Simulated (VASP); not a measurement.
# NaF (Villiaumite): the relaxed cell at several levels of theory

Which functional gives which lattice for NaF (Villiaumite)? The starting structure is a measured crystal structure from the Crystallography Open Database. The first relaxation on each setting starts from this cell expanded by 3 % in volume.

Calculated with VASP 6.6.1; Kohn-Sham DFT with plane waves and PAW; PBEsol, LDA, PBE, PBEsol + D3(BJ), r2SCAN, r2SCAN + rVV10, vdW-DF-cx and AM05.

## Step 1: The structure

It takes space group Fm-3m (No. 225, cubic). Conventional cell: a = 4.634 Å, b = 4.634 Å, c = 4.634 Å, α = 90.00°, β = 90.00°, γ = 90.00°. Na has 6 F at 2.32 Å nearest. Nearest to F lie 6 Na at 2.32 Å. Farther neighbours and most contacts between anions are not listed.

## Step 2: Relaxation with PBEsol

PBEsol restores the gradient expansion of exchange and is tuned for the cells of solids. This run starts from the cell of an earlier relaxation, which isn't shown; the restart sets up the plane waves anew.

Input file INCAR:

```
SYSTEM = NaF
PREC = Accurate
ENCUT = 520
EDIFF = 1E-06
NELM = 100
ISMEAR = 0
SIGMA = 0.03
LREAL = .FALSE.
ALGO = Normal
GGA = PS
NBANDS = 13
LORBIT = 11
LWAVE = .FALSE.
LCHARG = .FALSE.
KPAR = 4
IBRION = 2
NSW = 50
ISIF = 3
EDIFFG = -0.006
```

Input file POSCAR:

```
NaF
1.0
    0.0000000000      2.3159567019      2.3159567019
    2.3159567019      0.0000000000      2.3159567019
    2.3159567019      2.3159567019      0.0000000000
Na F
1 1
Direct
    0.0000000000      0.0000000000      0.0000000000
    0.5000000000      0.5000000000      0.5000000000
```

Input file KPOINTS:

```
Automatic mesh
0
Gamma
8 8 8
0 0 0
```

Potentials, in the order of the species: Na_pv and F (PBE family, release 64).

On the command line:

```
> mpirun -np 4 vasp_std
```

What it wrote:

```text
[banner, memory and clock lines left out]
running    4 mpi-ranks, on    1 nodes
 distrk:  each k-point on    1 cores,    4 groups
 distr:  one band on    1 cores,    1 groups

 POSCAR found type information on POSCAR NaF
 POSCAR found :  2 types and       2 ions
|                                                                             |
|               ----> ADVICE to this user running VASP <----                  |
|                                                                             |
|     You enforced a specific xc type in the INCAR file but a different       |
|     [... a line on the potential file left out ...]
|     I HOPE YOU KNOW WHAT YOU ARE DOING!                                     |
|                                                                             |

 LDA part: xc-table for (Slater+PW92), standard interpolation
 POSCAR, INCAR and KPOINTS ok, starting setup
 FFT: planning ... GRIDC
 FFT: planning ... GRID_SOFT
 FFT: planning ... GRID
 WAVECAR not read
 entering main loop
       N       E                     dE             d eps       ncg     rms          rms(c)
DAV:   1     0.105025012779E+03    0.10503E+03   -0.80262E+03   774   0.131E+03
DAV:   2    -0.422882156628E+01   -0.10925E+03   -0.10322E+03   817   0.353E+02
DAV:   3    -0.949468614050E+01   -0.52659E+01   -0.52571E+01   944   0.722E+01
DAV:   4    -0.953833581100E+01   -0.43650E-01   -0.43648E-01   829   0.699E+00
DAV:   5    -0.953877219640E+01   -0.43639E-03   -0.43638E-03   924   0.712E-01    0.491E+00
DAV:   6    -0.878429256219E+01    0.75448E+00   -0.27679E+00   889   0.156E+01    0.181E+00
DAV:   7    -0.876957193580E+01    0.14721E-01   -0.28381E-02   769   0.221E+00    0.103E+00
DAV:   8    -0.876836713235E+01    0.12048E-02   -0.25443E-02   784   0.369E+00    0.144E-01
DAV:   9    -0.876890181997E+01   -0.53469E-03   -0.43276E-03   894   0.665E-01    0.113E-01
DAV:  10    -0.876877765973E+01    0.12416E-03   -0.97153E-04   819   0.384E-01    0.141E-02
DAV:  11    -0.876877971080E+01   -0.20511E-05   -0.44158E-05   839   0.152E-01    0.626E-03
DAV:  12    -0.876878000801E+01   -0.29721E-06   -0.58637E-06   900   0.365E-02
   1 F= -.87687800E+01 E0= -.87687800E+01  d E =-.876878E+01
 curvature:   0.00 expect dE= 0.000E+00 dE for cont linesearch  0.000E+00
 trial: gam= 0.00000 g(F)=  0.245E-59 g(S)=  0.555E-04 ort = 0.000E+00 (trialstep = 0.100E+01)
 search vector abs. value=  0.555E-04
 bond charge predicted
       N       E                     dE             d eps       ncg     rms          rms(c)
DAV:   1    -0.876931563544E+01   -0.53592E-03   -0.90926E-03   934   0.146E+00    0.179E-01
DAV:   2    -0.876884669740E+01    0.46894E-03   -0.16671E-03   929   0.409E-01    0.488E-02
DAV:   3    -0.876881427383E+01    0.32424E-04   -0.71794E-05   849   0.183E-01    0.250E-02
DAV:   4    -0.876880183717E+01    0.12437E-04   -0.98467E-06   905   0.108E-01    0.431E-03
DAV:   5    -0.876880138830E+01    0.44887E-06   -0.16784E-06   574   0.191E-02
   2 F= -.87688014E+01 E0= -.87688014E+01  d E =-.213803E-04
 trial-energy change:   -0.000021  1 .order   -0.000017   -0.000055    0.000021
 step:   0.7799(harm=  0.7219)  dis= 0.00000  next Energy=    -8.768804 (dE=-0.237E-04)
 reached required accuracy - stopping structural energy minimisation
```

Wall time 2.2 s (4 MPI ranks of Intel Xeon 6975P-C (Granite Rapids), shared host); peak memory 0.5 GiB; 6.6 s of CPU time.

Lines that name or quote the potential files are left out of all logs, and their timing lines are given in words.

OUTCAR, selected parts (step 2):

```text
ion  position               nearest neighbor table
   1  0.000  0.000  0.000-   2 2.32   2 2.32   2 2.32   2 2.32   2 2.32   2 2.32
   2  0.500  0.500  0.500-   1 2.32   1 2.32   1 2.32   1 2.32   1 2.32   1 2.32

  LATTYP: Found a face centered cubic cell.
 ALAT       =     4.6319134038

 Subroutine GETGRP returns: Found 48 space group operations
 (whereof 48 operations were pure point group operations)

The static configuration has the point symmetry O_h .

 Found     29 irreducible k-points:

   k-points           NKPTS =     29   k-points in BZ     NKDIM =     29   number of bands    NBANDS=     13

   dimension x,y,z NGX =    24 NGY =   24 NGZ =   24
   dimension x,y,z NGXF=    48 NGYF=   48 NGZF=   48

   ENCUT  =  520.0 eV  38.22 Ry    6.18 a.u.   6.09  6.09  6.09*2*pi/ulx,y,z

   NELECT =      14.0000    total number of electrons

 k-points in reciprocal lattice and weights: Automatic mesh
   0.00000000  0.00000000  0.00000000       0.002
   0.12500000  0.00000000  0.00000000       0.016
   0.25000000  0.00000000  0.00000000       0.016
   0.37500000  0.00000000  0.00000000       0.016
   0.50000000  0.00000000  0.00000000       0.008
   0.12500000  0.12500000  0.00000000       0.012
   0.25000000  0.12500000  0.00000000       0.047
   0.37500000  0.12500000  0.00000000       0.047
   0.50000000  0.12500000  0.00000000       0.047
[...]
-0.37500000  0.50000000  0.12500000       0.023
  -0.25000000  0.50000000  0.25000000       0.012

 average (electrostatic) potential at core
       1 -46.6329       2 -77.3116

 E-fermi :  -1.9027

 k-point     1 :       0.0000    0.0000    0.0000
  band No.  band energies     occupation
    ...
      3     -20.9219      2.00000
      4     -20.9219      2.00000
      5      -2.1619      2.00000
      6      -2.1619      2.00000
      7      -2.1619      2.00000
      8       4.0166      0.00000
      9      16.7047      0.00000
     10      16.7047      0.00000
     11      16.7047      0.00000
     12      19.3954      0.00000
    ...

 k-point     2 :       0.1250    0.0000    0.0000
  band No.  band energies     occupation
    ...
      3     -20.9238      2.00000
      4     -20.7174      2.00000
      5      -2.4662      2.00000
      6      -2.2008      2.00000
      7      -2.2008      2.00000
      8       4.5685      0.00000
      9      14.9240      0.00000
     10      16.9448      0.00000
     11      16.9448      0.00000
     12      21.2089      0.00000
    ...

 k-point     3 :       0.2500    0.0000    0.0000
  band No.  band energies     occupation
    ...
      3     -20.9282      2.00000
      4     -20.4419      2.00000
      5      -3.0821      2.00000
      6      -2.2934      2.00000
      7      -2.2934      2.00000
      8       5.8917      0.00000
      9      12.8284      0.00000
     10      17.4747      0.00000
     11      17.4747      0.00000
     12      20.5418      0.00000
    ...

  Total        0.0106640      0.0106640      0.0106640      0.0000000     -0.0000000     -0.0000000
  in kB        0.6890935      0.6890935      0.6890935      0.0000000     -0.0000000     -0.0000000
  external PRESSURE =       0.6890935 kB  Pullay stress =       0.0000000 kB

  energy-cutoff  :      520.00
  volume of cell :       24.79
      direct lattice vectors                 reciprocal lattice vectors
    -0.000000000  2.314409938  2.314409938    -0.216037787  0.216037787  0.216037787
     2.314409938  0.000000000  2.314409938     0.216037787 -0.216037787  0.216037787
     2.314409938  2.314409938  0.000000000     0.216037787  0.216037787 -0.216037787

 POSITION                                       TOTAL-FORCE (eV/Angst)
 -----------------------------------------------------------------------------------
     -0.00000      2.31441      2.31441         0.000000      0.000000     -0.000000
      2.31441      2.31441      2.31441        -0.000000     -0.000000      0.000000
 -----------------------------------------------------------------------------------
    total drift:                               -0.000000     -0.000000      0.000000

  FREE ENERGIE OF THE ION-ELECTRON SYSTEM (eV)
  ---------------------------------------------------
  free  energy   TOTEN  =        -8.7688013883 eV

  energy  without entropy=       -8.7688013883  energy(sigma->0) =       -8.76880139

 reached required accuracy - stopping structural energy minimisation

 total charge
# of ion       s       p       d       tot
------------------------------------------
    1        0.051   5.997   0.000   6.048
    2        1.726   4.369   0.000   6.095
--------------------------------------------------
tot          1.777  10.366   0.000  12.143

[... 3 further parts left out ...]
```

CONTCAR:

```
NaF
   1.00000000000000
    -0.0000000000000000    2.3144099377059919    2.3144099377059919
     2.3144099377059919    0.0000000000000000    2.3144099377059919
     2.3144099377059919    2.3144099377059919    0.0000000000000000
  Na              F
     1     1
Direct
     1.0000000000000000    0.0000000000000000    0.0000000000000000
     0.5000000000000000    0.5000000000000000    0.5000000000000000
```

The PAW data sets were made with PBE, which is usual practice but a small mismatch for other functionals. The run keeps the 48 symmetry operations of its start, so it cannot find a distortion of lower symmetry.

With PBEsol the relaxed cell holds 12.397 Å³ an atom, -0.33 % against the measured cell, with a = 4.629 Å.

## Step 3: Relaxation with LDA

LDA, the lowest rung, knows the local density alone. This run starts from the cell of an earlier relaxation, which isn't shown; the restart sets up the plane waves anew.

INCAR: that of step 2 with these lines changed.

```diff
@@ -9,3 +9,3 @@
 ALGO = Normal
-GGA = PS
+GGA = CA
 NBANDS = 13
```

Input file POSCAR:

```
NaF
1.0
    0.0000000000      2.2516691738      2.2516691738
    2.2516691738      0.0000000000      2.2516691738
    2.2516691738      2.2516691738      0.0000000000
Na F
1 1
Direct
    0.0000000000      0.0000000000      0.0000000000
    0.5000000000      0.5000000000      0.5000000000
```

KPOINTS is that of step 2.

PAW data sets: Na_pv and F (LDA family, release 64).

On the command line:

```
> mpirun -np 4 vasp_std
```

What it wrote:

```text
[banner, memory and clock lines left out]
running    4 mpi-ranks, on    1 nodes
[...]
LDA part: xc-table for (Slater(with rela. corr.)+CA(PZ))
 , standard interpolation
 POSCAR, INCAR and KPOINTS ok, starting setup
[...]
entering main loop
       N       E                     dE             d eps       ncg     rms          rms(c)
DAV:   1     0.106466253652E+03    0.10647E+03   -0.79804E+03   762   0.133E+03
DAV:   2    -0.526182477235E+01   -0.11173E+03   -0.10329E+03   784   0.347E+02
DAV:   3    -0.101385267237E+02   -0.48767E+01   -0.48684E+01   949   0.698E+01
DAV:   4    -0.101732707542E+02   -0.34744E-01   -0.34743E-01   819   0.632E+00
[...]
DAV:  10    -0.933257771932E+01    0.94636E-04   -0.42391E-04   814   0.243E-01    0.882E-03
DAV:  11    -0.933257833484E+01   -0.61552E-06   -0.21511E-05   824   0.738E-02    0.357E-03
DAV:  12    -0.933257820451E+01    0.13034E-06   -0.42247E-07   487   0.101E-02
   1 F= -.93325782E+01 E0= -.93325782E+01  d E =-.933258E+01
[...]
reached required accuracy - stopping structural energy minimisation
```

Elapsed: 1.4 s, on 4 MPI ranks; peak memory 0.45 GiB.

OUTCAR, selected parts (step 3):

```text
  Total       -0.0080464     -0.0080464     -0.0080464      0.0000000      0.0000000      0.0000000
  in kB       -0.5646346     -0.5646346     -0.5646346      0.0000000      0.0000000      0.0000000
  external PRESSURE =      -0.5646346 kB  Pullay stress =       0.0000000 kB

 POSITION                                       TOTAL-FORCE (eV/Angst)
 -----------------------------------------------------------------------------------
      0.00000      0.00000      0.00000        -0.000000     -0.000000     -0.000000
      2.25167      2.25167      2.25167         0.000000      0.000000      0.000000
 -----------------------------------------------------------------------------------
    total drift:                                0.000000     -0.000000      0.000000

  FREE ENERGIE OF THE ION-ELECTRON SYSTEM (eV)
  ---------------------------------------------------
  free  energy   TOTEN  =        -9.3325782045 eV

  energy  without entropy=       -9.3325782045  energy(sigma->0) =       -9.33257820

[... 2 parts as in an earlier step ...]

[... 2 further parts left out ...]
[key lines of the parts left out:]
E-fermi :  -1.8584
```

With LDA the relaxed cell holds 11.416 Å³ an atom, -8.22 % against the measured cell, with a = 4.503 Å. That is -7.91 % from PBEsol.

## Step 4: Relaxation with PBE

PBE, the usual starting point, adds the gradient of the density.

INCAR: that of step 3 with these lines changed.

```diff
@@ -9,3 +9,3 @@
 ALGO = Normal
-GGA = CA
+GGA = PE
 NBANDS = 13
```

Input file POSCAR:

```
NaF
1.0
    0.0000000000      2.3399420861      2.3399420861
    2.3399420861      0.0000000000      2.3399420861
    2.3399420861      2.3399420861      0.0000000000
Na F
1 1
Direct
    0.0000000000      0.0000000000      0.0000000000
    0.5000000000      0.5000000000      0.5000000000
```

KPOINTS is that of step 3.

PAW data sets: Na_pv and F (PBE family, release 64).

On the command line:

```
> mpirun -np 4 vasp_std
```

What it wrote:

```text
[banner, memory and clock lines left out]
running    4 mpi-ranks, on    1 nodes
[...]
LDA part: xc-table for (Slater+PW92), standard interpolation
 POSCAR, INCAR and KPOINTS ok, starting setup
[...]
entering main loop
       N       E                     dE             d eps       ncg     rms          rms(c)
DAV:   1     0.107678222843E+03    0.10768E+03   -0.78176E+03   767   0.128E+03
DAV:   2    -0.385848277410E+01   -0.11154E+03   -0.10374E+03   847   0.343E+02
DAV:   3    -0.942136720913E+01   -0.55629E+01   -0.55496E+01   899   0.734E+01
DAV:   4    -0.946904066072E+01   -0.47673E-01   -0.47672E-01   869   0.733E+00
[...]
DAV:  10    -0.856851941166E+01    0.11376E-03   -0.76109E-04   759   0.315E-01    0.122E-02
DAV:  11    -0.856851808306E+01    0.13286E-05   -0.25110E-05   879   0.852E-02    0.319E-03
DAV:  12    -0.856851841547E+01   -0.33241E-06   -0.14840E-06   819   0.175E-02
   1 F= -.85685184E+01 E0= -.85685184E+01  d E =-.856852E+01
[... from here on, the cycles between the ionic steps are left out ...]
   2 F= -.85688363E+01 E0= -.85688363E+01  d E =-.317851E-03
   3 F= -.85689049E+01 E0= -.85689049E+01  d E =-.386528E-03
   4 F= -.85688807E+01 E0= -.85688807E+01  d E =-.362249E-03
   5 F= -.85689208E+01 E0= -.85689208E+01  d E =-.402371E-03
   6 F= -.85689131E+01 E0= -.85689131E+01  d E =-.394683E-03
   7 F= -.85689194E+01 E0= -.85689194E+01  d E =-.400956E-03
[...]
reached required accuracy - stopping structural energy minimisation
```

It took 8.2 s on 4 MPI ranks; peak memory 0.57 GiB.

OUTCAR, selected parts (step 4):

```text
  Total       -0.0011174     -0.0011174     -0.0011174      0.0000000      0.0000000      0.0000000
  in kB       -0.0691185     -0.0691185     -0.0691185      0.0000000      0.0000000      0.0000000
  external PRESSURE =      -0.0691185 kB  Pullay stress =       0.0000000 kB

 POSITION                                       TOTAL-FORCE (eV/Angst)
 -----------------------------------------------------------------------------------
      0.00000      0.00000      0.00000        -0.000000      0.000000     -0.000000
      2.34835      2.34835      2.34835         0.000000     -0.000000      0.000000
 -----------------------------------------------------------------------------------
    total drift:                                0.000000      0.000000      0.000000

  FREE ENERGIE OF THE ION-ELECTRON SYSTEM (eV)
  ---------------------------------------------------
  free  energy   TOTEN  =        -8.5689193713 eV

  energy  without entropy=       -8.5689193713  energy(sigma->0) =       -8.56891937

[... 2 parts as in an earlier step ...]

[... 2 further parts left out ...]
[key lines of the parts left out:]
E-fermi :  -2.0018
```

With PBE the relaxed cell holds 12.951 Å³ an atom, +4.11 % against the measured cell, with a = 4.697 Å. That is +4.46 % from PBEsol.

## Step 5: Relaxation with PBEsol + D3(BJ)

D3 with Becke-Johnson damping keeps a finite attraction at short range. This run starts from the cell of an earlier relaxation, which isn't shown; the restart sets up the plane waves anew.

INCAR: that of step 4 with these lines changed.

```diff
@@ -9,3 +9,4 @@
 ALGO = Normal
-GGA = PE
+GGA = PS
+IVDW = 12
 NBANDS = 13
```

Input file POSCAR:

```
NaF
1.0
    0.0000000000      2.2824103203      2.2824103203
    2.2824103203      0.0000000000      2.2824103203
    2.2824103203      2.2824103203      0.0000000000
Na F
1 1
Direct
    0.0000000000      0.0000000000      0.0000000000
    0.5000000000      0.5000000000      0.5000000000
```

KPOINTS is that of step 4.

On the command line:

```
> mpirun -np 4 vasp_std
```

What it wrote:

```text
[banner, memory and clock lines left out]
running    4 mpi-ranks, on    1 nodes
[...]
[... a notice as in an earlier step ...]

 LDA part: xc-table for (Slater+PW92), standard interpolation
 POSCAR, INCAR and KPOINTS ok, starting setup
[...]
entering main loop
       N       E                     dE             d eps       ncg     rms          rms(c)
DAV:   1     0.106671262341E+03    0.10667E+03   -0.79980E+03   764   0.132E+03
DAV:   2    -0.417224543137E+01   -0.11084E+03   -0.10350E+03   799   0.358E+02
DAV:   3    -0.948170173846E+01   -0.53095E+01   -0.52995E+01   934   0.730E+01
DAV:   4    -0.952451453972E+01   -0.42813E-01   -0.42811E-01   814   0.689E+00
[...]
DAV:  10    -0.875994851471E+01    0.12111E-03   -0.77064E-04   794   0.362E-01    0.803E-03
DAV:  11    -0.875995215257E+01   -0.36379E-05   -0.30049E-05   849   0.129E-01    0.600E-03
DAV:  12    -0.875995226936E+01   -0.11679E-06   -0.40191E-06   834   0.309E-02
   1 F= -.90996331E+01 E0= -.90996331E+01  d E =-.909963E+01
[...]
N       E                     dE             d eps       ncg     rms          rms(c)
DAV:   1    -0.875974319766E+01    0.20895E-03   -0.70630E-03   929   0.129E+00    0.158E-01
DAV:   2    -0.875937902328E+01    0.36417E-03   -0.12393E-03   904   0.355E-01    0.433E-02
DAV:   3    -0.875935353234E+01    0.25491E-04   -0.51219E-05   869   0.158E-01    0.220E-02
DAV:   4    -0.875934380603E+01    0.97263E-05   -0.72599E-06   882   0.940E-02    0.367E-03
DAV:   5    -0.875934344513E+01    0.36090E-06   -0.11417E-06   498   0.167E-02
   2 F= -.90996483E+01 E0= -.90996483E+01  d E =-.151746E-04
 trial-energy change:   -0.000015  1 .order   -0.000013   -0.000044    0.000017
 step:   0.7175(harm=  0.7175)  dis= 0.00000  next Energy=    -9.099649 (dE=-0.157E-04)
 reached required accuracy - stopping structural energy minimisation
```

Wall time 2.2 s (4 MPI ranks); peak memory 0.54 GiB.

From OUTCAR (step 5):

```text
 Edisp (eV)   -0.33968

 Edisp (eV)   -0.34030

  Total       0.00967     0.00967     0.00967     0.00000    -0.00000     0.00000
  in kB       0.65297     0.65297     0.65297     0.00000    -0.00000     0.00000
  external pressure =        0.65 kB  Pullay stress =        0.00 kB

 POSITION                                       TOTAL-FORCE (eV/Angst)
 -----------------------------------------------------------------------------------
     -0.00000      2.28106      2.28106         0.000000     -0.000000      0.000000
      2.28106      2.28106      2.28106         0.000000      0.000000     -0.000000
 -----------------------------------------------------------------------------------
    total drift:                               -0.000000     -0.000000      0.000000

  FREE ENERGIE OF THE ION-ELECTRON SYSTEM (eV)
  ---------------------------------------------------
  free  energy   TOTEN  =        -9.0996482670 eV

  energy  without entropy=       -9.0996482670  energy(sigma->0) =       -9.09964827

[... 2 parts as in an earlier step ...]

[... 2 further parts left out ...]
[key lines of the parts left out:]
E-fermi :  -1.8045
```

With PBEsol + D3(BJ) the relaxed cell holds 11.869 Å³ an atom, -4.58 % against the measured cell, with a = 4.562 Å. That is -4.26 % from PBEsol.

(Part 1 of 2 ends here.)

[Lines on the potential files, build, host, timing and source positions are cut from VASP's logs without a mark.]

[Logs are printed without paths, hosts, clocks, repeated set-up lines and the standing remarks that a program may print on its own settings, such as how far it seeks lower states.]

[Hosts, paths, dates, database ids (printed as entryN), source tags and the programs' standing remarks are cut or masked in the printed files.]
